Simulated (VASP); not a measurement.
Level of theory: PBE GGA + U (Dudarev), VASP's PBE PAW potentials (set 64) (plane waves; VASP 6.6.1).

VASP input:

File KPOINTS:
```
Automatic mesh
0
Gamma
3 3 3
0 0 0
```

**INCAR**
```
! general
SYSTEM   = FeBiO3
PREC     = Accurate
ENCUT    = 400   ! plane-wave cut-off (eV)
LREAL    = F
LASPH    = T   ! aspherical one-centre terms

! electronic loop
EDIFF    = 1E-6   ! SCF stop (eV)
NELM     = 100   ! most electronic steps
ALGO     = Normal
LMAXMIX  = 4   ! l cut-off of mixed one-centre charges

! smearing
ISMEAR   = -1
SIGMA    = 0.05   ! width (eV)

! functional
GGA      = PE

! spin
ISPIN    = 2   ! spin-polarised

! DFT+U
LDAU     = T
LDAUTYPE = 2   ! Dudarev
LDAUL    = 2 -1 -1
LDAUU    = 5.3 0 0
LDAUJ    = 0 0 0

! ions
ISIF     = 2

! output
LWAVE    = F
LCHARG   = F
LORBIT   = 11
```

POSCAR:
```
FeBiO3
1
    2.8359710000     1.6373480000     4.7052760000
   -2.8359710000     1.6373480000     4.7052760000
    0.0000000000    -3.2746980000     4.7052760000
Fe Bi O
2 2 6
Direct
  0.2233400000   0.2233400000   0.2233400000
  0.7233400000   0.7233400000   0.7233400000
  0.4989330000   0.4989330000   0.4989330000
  0.9989330000   0.9989330000   0.9989330000
  0.0361500000   0.8848300000   0.4336800000
  0.4336800000   0.0361500000   0.8848300000
  0.8848300000   0.4336800000   0.0361500000
  0.9336800000   0.3848300000   0.5361500000
  0.3848300000   0.5361500000   0.9336800000
  0.5361500000   0.9336800000   0.3848300000
```

POTCAR, in this order: Fe Bi_d O (PBE.64 set). Program: vasp_std. The INCAR's line for the spin-polarised start is left out here.

Output

### OUTCAR
```
 ion  position               nearest neighbor table
   1  0.223  0.223  0.223-   9 1.98  10 1.98   8 1.98   5 2.19   7 2.19   6 2.19   4 3.17   3 3.37
                             3 3.37   3 3.37
   2  0.723  0.723  0.723-   5 1.98   6 1.98   7 1.98   9 2.19   8 2.19  10 2.19   3 3.17   4 3.37
                             4 3.37   4 3.37
   3  0.499  0.499  0.499-  10 2.33   8 2.33   9 2.33   6 2.50   5 2.50   7 2.50   2 3.17   1 3.37
                             1 3.37   1 3.37
   4  0.999  0.999  0.999-   6 2.33   7 2.33   5 2.33  10 2.50   9 2.50   8 2.50   1 3.17   2 3.37
                             2 3.37   2 3.37
   5  0.036  0.885  0.434-   2 1.98   1 2.19   4 2.33   3 2.50
   6  0.434  0.036  0.885-   2 1.98   1 2.19   4 2.33   3 2.50
   7  0.885  0.434  0.036-   2 1.98   1 2.19   4 2.33   3 2.50
   8  0.934  0.385  0.536-   1 1.98   2 2.19   3 2.33   4 2.50
   9  0.385  0.536  0.934-   1 1.98   2 2.19   3 2.33   4 2.50
  10  0.536  0.934  0.385-   1 1.98   2 2.19   3 2.33   4 2.50
  LATTYP: Found a trigonal (rhomboedric) cell.
 ALAT       =     5.7326487963
 COS(alpha) =     0.5105335886
 Subroutine PRICEL returns:
 Original cell was already a primitive cell.
 Subroutine GETGRP returns: Found  6 space group operations
The static configuration has the point symmetry C_3 .
 The point group associated with its full space group is C_3v.
The dynamic configuration has the point symmetry C_3 .
The overall configuration has the point symmetry C_3 .
...
```

### OSZICAR
```
       N       E                     dE             d eps       ncg     rms          rms(c)
DAV:   1     0.100752454319E+04    0.10075E+04   -0.33178E+04  1272   0.157E+03
DAV:   2     0.108204956748E+03   -0.89932E+03   -0.83937E+03  1330   0.478E+02
DAV:   3    -0.672599704823E+02   -0.17546E+03   -0.16826E+03  1481   0.223E+02
DAV:   4    -0.793005025734E+02   -0.12041E+02   -0.11869E+02  1508   0.619E+01
DAV:   5    -0.797342501237E+02   -0.43375E+00   -0.43322E+00  1684   0.121E+01    0.374E+01
DAV:   6    -0.604053652093E+02    0.19329E+02   -0.98215E+01  2069   0.123E+02    0.547E+01
DAV:   7    -0.621965879033E+02   -0.17912E+01   -0.18820E+01  1559   0.334E+01    0.256E+01
DAV:   8    -0.619852118981E+02    0.21138E+00   -0.26858E+00  1848   0.902E+00    0.179E+01
DAV:   9    -0.618864928916E+02    0.98719E-01   -0.81178E-01  1562   0.127E+01    0.848E+00
DAV:  10    -0.619349735575E+02   -0.48481E-01   -0.13790E-01  1486   0.463E+00    0.227E+00
DAV:  11    -0.619190200458E+02    0.15954E-01   -0.54053E-02  1681   0.292E+00    0.132E+00
DAV:  12    -0.619172701923E+02    0.17499E-02   -0.42063E-02  1879   0.211E+00    0.364E-01
DAV:  13    -0.619183610433E+02   -0.10909E-02   -0.76720E-03  1510   0.445E-01    0.138E-01
DAV:  14    -0.619185481379E+02   -0.18709E-03   -0.59007E-04  1750   0.209E-01    0.638E-02
DAV:  15    -0.619185772886E+02   -0.29151E-04   -0.19797E-04  1524   0.128E-01    0.668E-02
DAV:  16    -0.619185743522E+02    0.29364E-05   -0.24787E-05  1526   0.669E-02    0.128E-02
DAV:  17    -0.619185721086E+02    0.22436E-05   -0.45723E-06  1209   0.210E-02    0.779E-03
DAV:  18    -0.619185713521E+02    0.75652E-06   -0.14237E-06   884   0.116E-02
   1 F= -.61918571E+02 E0= -.61918571E+02  d E =-.254978E-08  mag=    10.0000
```

### OUTCAR
```
------------------------ aborting loop because EDIFF is reached ----------------------------------------
  FORCE on cell =-STRESS in cart. coord.  units (eV):
  Direction    XX          YY          ZZ          XY          YZ          ZX
  --------------------------------------------------------------------------------------
  Total       -6.2645835     -6.2645838     -5.4977380      0.0000000      0.0000008      0.0000000
  in kB      -76.5637985    -76.5638029    -67.1916511      0.0000000      0.0000095      0.0000000
  external PRESSURE =     -73.4397508 kB  Pullay stress =       0.0000000 kB
  volume of cell :      131.09
      direct lattice vectors                 reciprocal lattice vectors
     2.835971000  1.637348000  4.705276000     0.176306457  0.101790578  0.070842476
    -2.835971000  1.637348000  4.705276000    -0.176306457  0.101790578  0.070842476
     0.000000000 -3.274698000  4.705276000     0.000000000 -0.203581155  0.070842433
  FREE ENERGIE OF THE ION-ELECTRON SYSTEM (eV)
  ---------------------------------------------------
  free  energy   TOTEN  =       -61.9185713521 eV

  energy  without entropy=      -61.9185713495  energy(sigma->0) =      -61.91857135

 total charge

# of ion       s       p       d       tot
------------------------------------------
    1        0.365   0.496   5.755   6.615
    2        0.365   0.496   5.755   6.615
    3        1.651   0.835  10.014  12.500
    4        1.651   0.835  10.014  12.500
    5        1.594   3.430   0.000   5.024
    6        1.594   3.430   0.000   5.024
    7        1.594   3.430   0.000   5.024
    8        1.594   3.430   0.000   5.024
    9        1.594   3.430   0.000   5.024
   10        1.594   3.430   0.000   5.024
--------------------------------------------------
tot         13.595  23.243  31.539  68.376

 magnetization (x)

# of ion       s       p       d       tot
------------------------------------------
    1        0.026   0.042   4.308   4.375
    2        0.026   0.042   4.308   4.375
    3        0.004   0.009   0.001   0.014
    4        0.004   0.009   0.001   0.014
    5        0.010   0.166   0.000   0.176
    6        0.010   0.166   0.000   0.176
    7        0.010   0.166   0.000   0.176
    8        0.010   0.166   0.000   0.176
    9        0.010   0.166   0.000   0.176
   10        0.010   0.166   0.000   0.176
--------------------------------------------------
tot          0.118   1.099   8.618   9.835
```
(Selected blocks of OUTCAR.)

At this cut-off the stress carries a Pulay error, which pulls relaxed volumes low. The run has a spin-polarised start. The run ended ferromagnetic, whereas BiFeO3's ground state is antiferromagnetic. Other spin orders were not tried in this run.

The structure comes from a computed database's FeBiO3 entry; how it stands against other phases isn't given here. The entry's lattice was stretched on purpose by a factor of 1.015, so the volume is 4.6 % above the entry's, and the cell was not relaxed at this level. The k-mesh is coarse (spacing up to 0.45 per Å, 2π included), so the numbers may not be converged in it.
